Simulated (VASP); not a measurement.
# MoSeS in VASP: single point with PBEsol

Aim: the single point of MoSeS with PBEsol.

Everything below comes from runs of VASP 6.6.1. Logs are shortened: lines on timing, memory, paths and dates and some standing lists are left out, and cuts for length are marked.

### Step 1. The cell of the first run

The cell holds a sheet with vacuum, 3 atoms: a = 3.203 Å, b = 3.203 Å, c = 30.200 Å, α = 90.00°, β = 90.00°, γ = 120.00°.

### Step 2. Single point, PBEsol

INCAR

```
  ALGO = Normal
  DIPOL = 0.5 0.5 0.284
  EDIFF = 1E-6
  ENCUT = 400
  GGA = PS
  GGA_COMPAT = False
  IDIPOL = 3
  ISIF = 2
  ISMEAR = 0
  LASPH = True
  LCHARG = False
  LDIPOL = True
  LREAL = False
  LWAVE = False
  NBANDS = 20
  NELM = 120
  NELMDL = -8
  PREC = Accurate
  SIGMA = 0.03
```

KPOINTS

```
k-points
0
Gamma
  12 12 1
```

POSCAR

```
MoSeS
1.0
    3.2029172044      0.0000000000      0.0000000000
   -1.6014586022      2.7738076652      0.0000000000
    0.0000000000      0.0000000000     30.1999999990
S Mo Se
1 1 1
Direct
    0.6666666667      0.3333333333      0.2316096688
    0.3333333333      0.6666666667      0.2820905307
    0.6666666667      0.3333333333      0.3382865556
```

Potentials or basis: VASP PAW PBE potentials, release 64 (S, Mo_sv, Se).

The run is started by

```sh
cat potpaw_PBE.64/S/POTCAR potpaw_PBE.64/Mo_sv/POTCAR potpaw_PBE.64/Se/POTCAR > POTCAR
mpirun -np 1 vasp_std > vasp.out
```

OUTCAR:

```text
EDIFF = 1E-6
   ENCUT = 400
   GGA = PS
   ISIF = 2
   ISMEAR = 0
   LASPH = True
   LREAL = False
   NELM = 120
   NELMDL = -8
   PREC = Accurate

 ion  position               nearest neighbor table
   1  0.667  0.333  0.232-   2 2.40   2 2.40   2 2.40
   2  0.333  0.667  0.282-   1 2.40   1 2.40   1 2.40   3 2.51   3 2.51   3 2.51
   3  0.667  0.333  0.338-   2 2.51   2 2.51   2 2.51

  LATTYP: Found a hexagonal cell.
 ALAT       =     3.2029172044
 C/A-ratio  =     9.4289043618

  Lattice vectors:

 A1 = (   3.2029172044,   0.0000000000,   0.0000000000)
 A2 = (  -1.6014586022,   2.7738076652,   0.0000000000)
 A3 = (   0.0000000000,   0.0000000000,  30.1999999990)

Analysis of symmetry for initial positions (statically):
=====================================================================
 Subroutine PRICEL returns:
 Original cell was already a primitive cell.

 Routine SETGRP: Setting up the symmetry group for a
 hexagonal supercell.

 Subroutine GETGRP returns: Found  6 space group operations
 (whereof  6 operations were pure point group operations)
 out of a pool of 24 trial point group operations.

The static configuration has the point symmetry C_3v.

Analysis of symmetry for dynamics (positions and initial velocities):
=====================================================================
 Subroutine PRICEL returns:
 Original cell was already a primitive cell.

 Routine SETGRP: Setting up the symmetry group for a
 hexagonal supercell.

 Subroutine GETGRP returns: Found  6 space group operations
 (whereof  6 operations were pure point group operations)
 out of a pool of 24 trial point group operations.

The dynamic configuration has the point symmetry C_3v.

 Subroutine INISYM returns: Found  6 space group operations
 (whereof  6 operations are pure point group operations),
 and found     1 'primitive' translations

----------------------------------------------------------------------------------------

                                     Primitive cell

  volume of cell :     268.3051

  direct lattice vectors                    reciprocal lattice vectors
     3.202917204  0.000000000  0.000000000     0.312215376  0.180257632  0.000000000
    -1.601458602  2.773807665  0.000000000     0.000000000  0.360515263  0.000000000
     0.000000000  0.000000000 30.199999999     0.000000000  0.000000000  0.033112583

  length of vectors
     3.202917204  3.202917204 30.199999999     0.360515263  0.360515263  0.033112583

  position of ions in fractional coordinates (direct lattice)
     0.666666667  0.333333333  0.231609669
     0.333333333  0.666666667  0.282090531
     0.666666667  0.333333333  0.338286556

  ion indices of the primitive-cell ions
   primitive index   ion index
                 1           1
                 2           2
                 3           3

----------------------------------------------------------------------------------------

 KPOINTS: k-points

Automatic generation of k-mesh.
 Grid dimensions read from file:
 generate k-points for:   12   12    1

 Generating k-lattice:

  Cartesian coordinates                     Fractional coordinates (reciprocal lattice)
     0.026017948  0.015021469  0.000000000     0.083333333  0.000000000  0.000000000
     0.000000000  0.030042939  0.000000000     0.000000000  0.083333333  0.000000000
     0.000000000  0.000000000  0.033112583     0.000000000  0.000000000  1.000000000

  Length of vectors
     0.030042939  0.030042939  0.033112583

  Shift w.r.t. Gamma in fractional coordinates (k-lattice)
     0.000000000  0.000000000  0.000000000

 Subroutine IBZKPT returns following result:
 ===========================================

 Found     19 irreducible k-points:

 Following reciprocal coordinates:
            Coordinates               Weight
  0.000000  0.000000  0.000000      1.000000
  0.083333 -0.000000  0.000000      6.000000
  0.166667 -0.000000  0.000000      6.000000
  0.250000 -0.000000  0.000000      6.000000
  0.333333  0.000000  0.000000      6.000000
  0.416667  0.000000  0.000000      6.000000
[... 11 lines left out ...]
  0.333333  0.250000  0.000000     12.000000
  0.333333  0.333333  0.000000      2.000000
   k-points           NKPTS =     19   k-points in BZ     NKDIM =     19   number of bands    NBANDS=     20
   number of dos      NEDOS =    301   number of ions     NIONS =      3
   total plane-waves  NPLWV = 115200
   dimension x,y,z NGX =    24 NGY =   24 NGZ =  200
   dimension x,y,z NGXF=    48 NGYF=   48 NGZF=  400
   ions per type =               1   1   1
   NGX,Y,Z   is equivalent  to a cutoff of  12.46, 12.46, 11.01 a.u.
   NGXF,Y,Z  is equivalent  to a cutoff of  24.91, 24.91, 22.02 a.u.
 SYSTEM =  unknown system
   PREC   = accura    normal or accurate (medium, high low for compatibility)
   ISTART =      0    job   : 0-new  1-cont  2-samecut
   ICHARG =      2    charge: 1-file 2-atom 10-const
   ISPIN  =      1    spin polarized calculation?
   LNONCOLLINEAR =      F non collinear calculations
   LSORBIT =      F    spin-orbit coupling
   LASPH  =      T    aspherical Exc in radial PAW
   ENCUT  =  400.0 eV  29.40 Ry    5.42 a.u.   5.22  5.22 49.25*2*pi/ulx,y,z
   NELM   =    120;   NELMIN=  2; NELMDL= -8     # of ELM steps
   EDIFF  = 0.1E-05   stopping-criterion for ELM
   LREAL  =      F    real-space projection
   EDIFFG = 0.1E-04   stopping-criterion for IOM
   NSW    =      0    number of steps for IOM
   IBRION =     -1    ionic relax: 0-MD 1-quasi-New 2-CG
   NFREE  =      0    steps in history (QN), initial steepest desc. (CG)
   ISIF   =      2    stress and relaxation
   ISYM   =      2    0-nonsym 1-usesym 2-fastsym
   POTIM  = 0.5000    time-step for ionic-motion
   TEBEG  =    0.0;   TEEND  =   0.0 temperature during run
   PSTRESS=    0.0 pullay stress
   NELECT =      26.0000    total number of electrons
   NUPDOWN=      -1.0000    fix difference up-down
   EMIN   =  10.00;   EMAX   =-10.00  energy-range for DOS
   EFERMI =   0.00;   METHOD = LEGACY
   ISMEAR =     0;   SIGMA  =   0.03  broadening in eV -4-tet -1-fermi 0-gaus
   EFERMI_NEDOS =   21; number of points for ismear=-14 and -15
   IALGO  =     38    algorithm
   IMIX   =      4    mixing-type and parameters
     AMIX     =   0.40;   BMIX     =  1.00
     AMIX_MAG =   1.60;   BMIX_MAG =  1.00
  volume/ion in A,a.u.               =      89.44       603.54
  Fermi-wavevector in a.u.,A,eV,Ry     =   0.751951  1.420982  7.693149  0.565430
  Thomas-Fermi vector in A             =   1.849050
   LORBIT       =      0    0 simple, 1 ext, 2 COOP (PROOUT), +10 PAW based schemes
   GGA     = PS    functional components
   LHFCALC =     F    Hartree Fock is set to
   AEXX    =    0.0000 exact exchange contribution
   IVDW    =     0    specifies the selected vdW correction
   LEPSILON=     F    determine dielectric tensor
   LRPA    =     F    only Hartree local field effects (RPA)
 non-spin polarized calculation
 Gauss-broadening in eV      SIGMA  =   0.03
  energy-cutoff  :      400.00
  volume of cell :      268.31
 maximum number of plane-waves:      4920
 NGX is ok and might be reduce to    24
   NGX = 11   NGY = 11   NGZ = 99

 number of electron      26.0000001 magnetization

 dipolmoment           0.000000      0.000000     -0.034561 electrons x Angstroem

 Free energy of the ion-electron system (eV)
  ---------------------------------------------------
  ext. energy  EPLUGINS =         0.00000000
  ---------------------------------------------------
  free energy    TOTEN  =       -22.48028995 eV

  energy without entropy =      -22.48028995  energy(sigma->0) =      -22.48028995

 E-fermi :  -2.9590     XC(G=0):  -2.6399

 val. band max:       -3.1294217743   @ k =   0.3333   0.3333   0.0000
 cond. band min:      -1.4254039605   @ k =   0.3333   0.3333   0.0000
 fundamental gap:      1.7040178138
 Fermi energy:        -2.9590015432

 k-point     1 :       0.0000    0.0000    0.0000
  band No.  band energies     occupation
      1     -63.7862      2.00000
      2     -38.0051      2.00000
      3     -37.7628      2.00000
      4     -37.7628      2.00000
      5     -17.4994      2.00000
      6     -16.1270      2.00000
[... 12 lines left out ...]
     19       2.3834      0.00000
     20       2.5360      0.00000

 k-point     2 :       0.0833   -0.0000    0.0000
  band No.  band energies     occupation
      1     -63.7839      2.00000
      2     -38.0002      2.00000
      3     -37.7873      2.00000
      4     -37.7684      2.00000
      5     -17.3950      2.00000
      6     -16.0756      2.00000
[... 12 lines left out ...]
     19       2.5348      0.00000
     20       2.6933      0.00000

 k-point     3 :       0.1667   -0.0000    0.0000
  band No.  band energies     occupation
      1     -63.7774      2.00000
      2     -37.9867      2.00000
      3     -37.8537      2.00000
      4     -37.7836      2.00000
      5     -17.0962      2.00000
      6     -15.9294      2.00000
[... 12 lines left out ...]
     19       2.9458      0.00000
     20       3.0943      0.00000

 k-point     4 :       0.2500   -0.0000    0.0000
  band No.  band energies     occupation
      1     -63.7686      2.00000
      2     -37.9683      2.00000
      3     -37.9430      2.00000
      4     -37.8043      2.00000
      5     -16.6484      2.00000
      6     -15.7134      2.00000
[... 314 lines left out ...]
 k-point    18 :       0.3333    0.2500    0.0000
  band No.  band energies     occupation
      1     -63.7477      2.00000
      2     -38.0573      2.00000
      3     -37.9480      2.00000
      4     -37.9243      2.00000
      5     -15.3327      2.00000
      6     -15.0534      2.00000
[... 12 lines left out ...]
     19       4.8218      0.00000
     20       5.9463      0.00000

 k-point    19 :       0.3333    0.3333    0.0000
  band No.  band energies     occupation
      1     -63.7465      2.00000
      2     -38.0309      2.00000
      3     -37.9892      2.00000
      4     -37.9218      2.00000
      5     -15.2505      2.00000
      6     -15.0013      2.00000
[... 12 lines left out ...]
     19       4.0586      0.00000
     20       6.3249      0.00000

------------------------ aborting loop because EDIFF is reached ----------------------------------------

 vacuum level on the upper side and lower side of the slab       (xc-potential included)        -0.353         0.337

  FORCE on cell =-STRESS in cart. coord.  units (eV):
  Direction    XX          YY          ZZ          XY          YZ          ZX
  --------------------------------------------------------------------------------------
  -------------------------------------------------------------------------------------
  Total       -0.0273734     -0.0273734     -0.0098468      0.0000000      0.0000000      0.0000000
  in kB       -0.1634595     -0.1634595     -0.0587999      0.0000000      0.0000000      0.0000000
  external PRESSURE =      -0.1285730 kB  Pullay stress =       0.0000000 kB

 VOLUME and BASIS-vectors are now :
 -----------------------------------------------------------------------------
  energy-cutoff  :      400.00
  volume of cell :      268.31
      direct lattice vectors                 reciprocal lattice vectors
     3.202917204  0.000000000  0.000000000     0.312215376  0.180257632  0.000000000
    -1.601458602  2.773807665  0.000000000     0.000000000  0.360515263  0.000000000
     0.000000000  0.000000000 30.199999999     0.000000000  0.000000000  0.033112583

 POSITION                                       TOTAL-FORCE (eV/Angst)
 -----------------------------------------------------------------------------------
      1.60146      0.92460      6.99461        -0.000000      0.000000     -0.008453
     -0.00000      1.84921      8.51913         0.000000      0.000000     -0.045766
      1.60146      0.92460     10.21625         0.000000     -0.000000      0.054220
 -----------------------------------------------------------------------------------
    total drift:                                0.000000     -0.000000      0.000702

  FREE ENERGIE OF THE ION-ELECTRON SYSTEM (eV)
  ---------------------------------------------------
  free  energy   TOTEN  =       -22.4802899462 eV

  energy  without entropy=      -22.4802899462  energy(sigma->0) =      -22.48028995

 vacuum level on the upper side and lower side of the slab         2.180         2.884
```

Run time: 2.8 min. Hardware: 1 thread of Intel Xeon 8481C, shared host; peak memory 0.34 GiB.

Results:

* Free energy: -22.4803 eV
* Largest force: 0.054 eV/Å
* Band gap on the k mesh: 1.70 eV

Forces on the atoms (eV/Å):
```
S    0.000  0.000 -0.008
Mo   0.000  0.000 -0.046
Se   0.000  0.000  0.054
```

Caveat: the PAW data sets were made with another functional, which shifts forces and pressure a little.
